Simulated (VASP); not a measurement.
OSZICAR of a VASP run for the elastic constants of Ni₃Si (L1_2) by finite differences (IBRION = 6), where each numbered step after the first is a slightly distorted structure:

**OSZICAR**
```
...
DAV:  13    -0.262856025758E+02   -0.49120E-07   -0.36324E-09  3930   0.964E-04
  10 F= -.26285603E+02 E0= -.26286096E+02  d E =0.148062E-02
       N       E                     dE             d eps       ncg     rms          rms(c)
DAV:   1    -0.263775434968E+02   -0.91941E-01   -0.16935E+00  8160   0.106E+01    0.205E+00
DAV:   2    -0.263126054826E+02    0.64938E-01   -0.63824E-02  9596   0.490E+00    0.108E+00
DAV:   3    -0.262858486550E+02    0.26757E-01   -0.41807E-02 10339   0.288E+00    0.232E-01
DAV:   4    -0.262859876961E+02   -0.13904E-03   -0.63645E-03 10029   0.208E+00    0.203E-01
DAV:   5    -0.262856431505E+02    0.34455E-03   -0.13593E-03  8560   0.115E+00    0.701E-02
DAV:   6    -0.262856041210E+02    0.39030E-04   -0.18834E-04  8861   0.253E-01    0.394E-02
DAV:   7    -0.262856032053E+02    0.91575E-06   -0.35630E-05  9659   0.747E-02    0.107E-02
DAV:   8    -0.262856035145E+02   -0.30928E-06   -0.55966E-06 10929   0.718E-02    0.110E-02
DAV:   9    -0.262856026097E+02    0.90483E-06   -0.20246E-06  9726   0.522E-02    0.233E-03
DAV:  10    -0.262856025862E+02    0.23538E-07   -0.30024E-07  5876   0.678E-03
  11 F= -.26285603E+02 E0= -.26286096E+02  d E =0.148063E-02
       N       E                     dE             d eps       ncg     rms          rms(c)
DAV:   1    -0.263258863371E+02   -0.40284E-01   -0.14734E+00  8251   0.972E+00    0.132E+00
DAV:   2    -0.262988481541E+02    0.27038E-01   -0.35601E-02 10329   0.335E+00    0.778E-01
DAV:   3    -0.263048528396E+02   -0.60047E-02   -0.63830E-02 10661   0.922E+00    0.160E+00
DAV:   4    -0.262849234387E+02    0.19929E-01   -0.49311E-02  9597   0.804E+00    0.993E-02
DAV:   5    -0.262853706080E+02   -0.44717E-03   -0.48414E-03  7548   0.759E-01    0.766E-02
DAV:   6    -0.262854699004E+02   -0.99292E-04   -0.28503E-04 11252   0.339E-01    0.378E-02
DAV:   7    -0.262855432931E+02   -0.73393E-04   -0.13480E-04 10355   0.412E-01    0.548E-02
DAV:   8    -0.262855767687E+02   -0.33476E-04   -0.60851E-05  9834   0.291E-01    0.932E-03
DAV:   9    -0.262855954929E+02   -0.18724E-04   -0.80372E-06 10171   0.516E-02    0.246E-03
DAV:  10    -0.262855996420E+02   -0.41491E-05   -0.56853E-07  7509   0.165E-02    0.920E-04
DAV:  11    -0.262856015858E+02   -0.19438E-05   -0.65552E-08  4160   0.675E-03    0.396E-04
DAV:  12    -0.262856022167E+02   -0.63090E-06   -0.14363E-08  4025   0.275E-03    0.149E-04
DAV:  13    -0.262856024760E+02   -0.25922E-06   -0.61360E-09  3970   0.132E-03    0.658E-05
DAV:  14    -0.262856025271E+02   -0.51118E-07   -0.25435E-09  3935   0.666E-04
  12 F= -.26285603E+02 E0= -.26286096E+02  d E =0.148063E-02
       N       E                     dE             d eps       ncg     rms          rms(c)
DAV:   1    -0.263774512579E+02   -0.91849E-01   -0.17012E+00  8277   0.106E+01    0.205E+00
DAV:   2    -0.263126239314E+02    0.64827E-01   -0.64410E-02  9393   0.490E+00    0.108E+00
DAV:   3    -0.262859588530E+02    0.26665E-01   -0.42534E-02 10374   0.295E+00    0.254E-01
DAV:   4    -0.262859960028E+02   -0.37150E-04   -0.65479E-03 10074   0.217E+00    0.206E-01
DAV:   5    -0.262856585355E+02    0.33747E-03   -0.14326E-03  8517   0.117E+00    0.767E-02
DAV:   6    -0.262856049848E+02    0.53551E-04   -0.20737E-04  8901   0.282E-01    0.409E-02
DAV:   7    -0.262856032948E+02    0.16900E-05   -0.39361E-05  9874   0.751E-02    0.114E-02
DAV:   8    -0.262856035420E+02   -0.24717E-06   -0.57852E-06 10904   0.743E-02    0.115E-02
DAV:   9    -0.262856025952E+02    0.94675E-06   -0.21015E-06 10291   0.499E-02    0.222E-03
DAV:  10    -0.262856025894E+02    0.58326E-08   -0.29460E-07  5866   0.720E-03
  13 F= -.26285603E+02 E0= -.26286096E+02  d E =0.148070E-02
       N       E                     dE             d eps       ncg     rms          rms(c)
DAV:   1    -0.263079495682E+02   -0.22347E-01   -0.75489E-01  3605   0.738E+00    0.834E-01
DAV:   2    -0.262963912856E+02    0.11558E-01   -0.19316E-02  4124   0.224E+00    0.528E-01
DAV:   3    -0.262967459942E+02   -0.35471E-03   -0.27619E-02  4797   0.587E+00    0.989E-01
DAV:   4    -0.262888523799E+02    0.78936E-02   -0.19393E-02  4526   0.517E+00    0.299E-02
DAV:   5    -0.262890834512E+02   -0.23107E-03   -0.19548E-03  3328   0.426E-01    0.316E-02
DAV:   6    -0.262891339955E+02   -0.50544E-04   -0.90213E-05  5044   0.252E-01    0.204E-02
DAV:   7    -0.262891472830E+02   -0.13288E-04   -0.13337E-05  4714   0.105E-01    0.406E-03
DAV:   8    -0.262891536259E+02   -0.63429E-05   -0.13512E-06  4677   0.242E-02    0.331E-03
DAV:   9    -0.262891636820E+02   -0.10056E-04   -0.33270E-07  2805   0.179E-02    0.732E-04
DAV:  10    -0.262891658645E+02   -0.21825E-05   -0.88474E-08  1865   0.699E-03    0.545E-04
DAV:  11    -0.262891660103E+02   -0.14581E-06   -0.28794E-08  1845   0.299E-03    0.140E-04
DAV:  12    -0.262891662443E+02   -0.23396E-06   -0.10246E-08  1805   0.944E-04    0.124E-04
DAV:  13    -0.262891663988E+02   -0.15455E-06   -0.19654E-09  1785   0.764E-04    0.290E-05
DAV:  14    -0.262891664441E+02   -0.45255E-07   -0.87463E-10  1760   0.335E-04
  14 F= -.26289166E+02 E0= -.26289664E+02  d E =0.149338E-02
       N       E                     dE             d eps       ncg     rms          rms(c)
DAV:   1    -0.262889040336E+02    0.26237E-03   -0.15828E-01  3210   0.225E+00    0.122E-01
DAV:   2    -0.262892542358E+02   -0.35020E-03   -0.89814E-03  3578   0.819E-01    0.618E-02
DAV:   3    -0.262891639869E+02    0.90249E-04   -0.36064E-04  3450   0.145E-01    0.223E-02
DAV:   4    -0.262891670722E+02   -0.30853E-05   -0.51063E-05  3908   0.753E-02    0.181E-02
DAV:   5    -0.262891674206E+02   -0.34845E-06   -0.78358E-06  4161   0.954E-02    0.172E-02
DAV:   6    -0.262891667130E+02    0.70761E-06   -0.41321E-06  4200   0.730E-02    0.921E-03
DAV:   7    -0.262891664625E+02    0.25055E-06   -0.11567E-06  4004   0.244E-02    0.867E-04
DAV:   8    -0.262891664655E+02   -0.30691E-08   -0.96576E-08  1795   0.545E-03
  15 F= -.26289166E+02 E0= -.26289664E+02  d E =0.149328E-02
       N       E                     dE             d eps       ncg     rms          rms(c)
DAV:   1    -0.262875124379E+02    0.16540E-02   -0.10468E+00  3155   0.672E+00    0.133E-01
DAV:   2    -0.262885395581E+02   -0.10271E-02   -0.14184E-02  3655   0.158E+00    0.119E-01
DAV:   3    -0.262885924580E+02   -0.52900E-04   -0.13156E-03  4151   0.121E+00    0.159E-01
DAV:   4    -0.262883379207E+02    0.25454E-03   -0.56655E-04  4768   0.770E-01    0.375E-02
DAV:   5    -0.262883217763E+02    0.16144E-04   -0.12200E-04  3747   0.165E-01    0.156E-02
DAV:   6    -0.262883191653E+02    0.26111E-05   -0.10102E-05  4536   0.718E-02    0.753E-03
DAV:   7    -0.262883185471E+02    0.61820E-06   -0.23418E-06  4458   0.265E-02    0.211E-03
DAV:   8    -0.262883185158E+02    0.31207E-07   -0.25112E-07  2475   0.983E-03
  16 F= -.26288319E+02 E0= -.26288817E+02  d E =0.149537E-02
       N       E                     dE             d eps       ncg     rms          rms(c)
DAV:   1    -0.262864637097E+02    0.18548E-02   -0.28338E+00  3150   0.110E+01    0.221E-01
DAV:   2    -0.262891019900E+02   -0.26383E-02   -0.33040E-02  3531   0.263E+00    0.256E-01
DAV:   3    -0.262888092330E+02    0.29276E-03   -0.28687E-03  3874   0.172E+00    0.166E-01
DAV:   4    -0.262884546140E+02    0.35462E-03   -0.11815E-03  4071   0.776E-01    0.880E-02
DAV:   5    -0.262883391309E+02    0.11548E-03   -0.39749E-04  4338   0.351E-01    0.416E-02
DAV:   6    -0.262883188991E+02    0.20232E-04   -0.65328E-05  4090   0.184E-01    0.738E-03
DAV:   7    -0.262883184569E+02    0.44222E-06   -0.90356E-06  3585   0.313E-02    0.249E-03
DAV:   8    -0.262883184727E+02   -0.15812E-07   -0.44508E-07  3035   0.892E-03
  17 F= -.26288318E+02 E0= -.26288817E+02  d E =0.149526E-02
       N       E                     dE             d eps       ncg     rms          rms(c)
DAV:   1    -0.262874283487E+02    0.89011E-03   -0.19469E+00  5250   0.935E+00    0.162E-01
DAV:   2    -0.262891177502E+02   -0.16894E-02   -0.20834E-02  5993   0.200E+00    0.163E-01
DAV:   3    -0.262890297108E+02    0.88039E-04   -0.15059E-03  6591   0.121E+00    0.132E-01
DAV:   4    -0.262888326436E+02    0.19707E-03   -0.62460E-04  7069   0.708E-01    0.668E-02
DAV:   5    -0.262887437866E+02    0.88857E-04   -0.20656E-04  7864   0.277E-01    0.260E-02
DAV:   6    -0.262887368561E+02    0.69305E-05   -0.31522E-05  6583   0.125E-01    0.698E-03
DAV:   7    -0.262887370240E+02   -0.16785E-06   -0.60315E-06  6893   0.685E-02    0.790E-03
DAV:   8    -0.262887360987E+02    0.92528E-06   -0.18607E-06  7510   0.399E-02    0.215E-03
DAV:   9    -0.262887360290E+02    0.69721E-07   -0.33685E-07  4400   0.741E-03
  18 F= -.26288736E+02 E0= -.26289234E+02  d E =0.149538E-02
       N       E                     dE             d eps       ncg     rms          rms(c)
DAV:   1    -0.262879502888E+02    0.78581E-03   -0.25027E+00  5250   0.104E+01    0.239E-01
DAV:   2    -0.262895101808E+02   -0.15599E-02   -0.23926E-02  6178   0.229E+00    0.242E-01
DAV:   3    -0.262893094252E+02    0.20076E-03   -0.30330E-03  6340   0.186E+00    0.200E-01
DAV:   4    -0.262888894367E+02    0.41999E-03   -0.13898E-03  7142   0.105E+00    0.932E-02
DAV:   5    -0.262887472239E+02    0.14221E-03   -0.39145E-04  7324   0.373E-01    0.348E-02
DAV:   6    -0.262887367524E+02    0.10471E-04   -0.71993E-05  6481   0.187E-01    0.105E-02
DAV:   7    -0.262887376748E+02   -0.92242E-06   -0.14186E-05  6973   0.111E-01    0.140E-02
DAV:   8    -0.262887360621E+02    0.16127E-05   -0.50288E-06  7323   0.717E-02    0.324E-03
DAV:   9    -0.262887360286E+02    0.33548E-07   -0.61087E-07  5709   0.109E-02
  19 F= -.26288736E+02 E0= -.26289234E+02  d E =0.149534E-02
```

### Question
Which electronic solver shows in the log?

### Answer
It is blocked Davidson (ALGO = Normal, or the opening steps of other solvers). The INCAR had ALGO = Normal.

### Question
How was spin treated?

### Answer
Without spin polarisation: there is no mag entry.

### Question
Can the final energy be trusted as converged?

### Answer
Self-consistency was reached, but the last energy belongs to a distorted structure, not to relaxed Ni₃Si. It stopped with EDIFF = 1E-7, NELM = 100 (PBEsol GGA, plane waves, VASP's PBE PAW potentials (set 64)).

The compound is Ni3Si in the L1_2 structure. It was relaxed first. The run is not spin-polarised, so no magnetic state was tried.
